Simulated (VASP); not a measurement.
Wanted: the native input for a VASP 6.6.1 run.

```
Task                   : work function
Functional             : PBEsol
Potentials or basis    : VASP PAW PBE potentials, release 64 (Ir, Al)
Cutoff                 : 520 eV
k mesh                 : 13 × 9 × 1
Occupations            : methfessel-paxton, width 0.1 eV
Spin                   : no spin polarisation
Dipole correction      : yes
Further INCAR settings : ALGO = Normal; EDIFF = 1e-06
```

The structure of AlIr lies in POSCAR:

```
AlIr                                    
1.0
    2.9700000000      0.0000000000      0.0000000000
    0.0000000000      4.2002143000      0.0000000000
    0.0000000000      0.0000000000     20.3003000000
  Ir              Al            
     4     4
Direct
     0.0000000000000000    0.0000000000000000    0.3478537502718186
     0.0000000000000000    0.5000000000000000    0.4495559514232343
     0.0000000000000000    0.0000000000000000    0.5504440485767657
     0.0000000000000000    0.5000000000000000    0.6521462497281814
     0.5000000000000000    0.5000000000000000    0.3372539803259453
     0.5000000000000000    0.0000000000000000    0.4469376399749251
     0.5000000000000000    0.5000000000000000    0.5530623600250751
     0.5000000000000000    0.0000000000000000    0.6627460196740544
```

The cell was built by a generator and needn't be a form met in nature.

These files were run (other wordings do the same):

INCAR

```
SYSTEM = AlIr
PREC     = Accurate       ! precision mode
ENCUT    = 520            ! plane-wave cutoff, eV
EDIFF    = 1E-6           ! SCF threshold, eV
ISMEAR   = 1              ! smearing method
SIGMA    = 0.1            ! smearing width, eV
LREAL    = .FALSE.        ! projectors in reciprocal space
LASPH    = .TRUE.         ! aspherical terms in the spheres
NELM     = 100            ! most SCF steps
ALGO     = Normal         ! electronic algorithm
ISIF     = 2              ! what is computed and relaxed
LWAVE    = .FALSE.        ! write WAVECAR
LCHARG   = .TRUE.         ! write CHGCAR
LDIPOL   = .TRUE.       
IDIPOL   = 3            
DIPOL    = 0.5 0.5 0.500
GGA      = PS             ! functional
LVHAR    = .TRUE.       
LVACPOTAV= .TRUE.       
KPAR     = 2
```

KPOINTS

```
Automatic mesh
0
G
  13 9 1
  0 0 0
```

Potentials or basis: VASP PAW PBE potentials, release 64 (Ir, Al).

The run is started by

```sh
$ cat potpaw_PBE.64/Ir/POTCAR potpaw_PBE.64/Al/POTCAR > POTCAR
$ mpirun -np 2 vasp_std > vasp.out
```

It gave:

```
Largest force                   : 0.006 eV/Å
Band gap on the k mesh          : none (metal or under the smearing width)
Work function of the upper face : 5.16 eV
Work function of the lower face : 5.16 eV
```

Caveat: the PAW data sets were made with another functional, which shifts forces and pressure a little.

It took 92 s on 2 MPI ranks on AMD EPYC 9R45 96-Core Processor (Zen 5), with other jobs on the host, peak memory 0.46 GiB a rank.
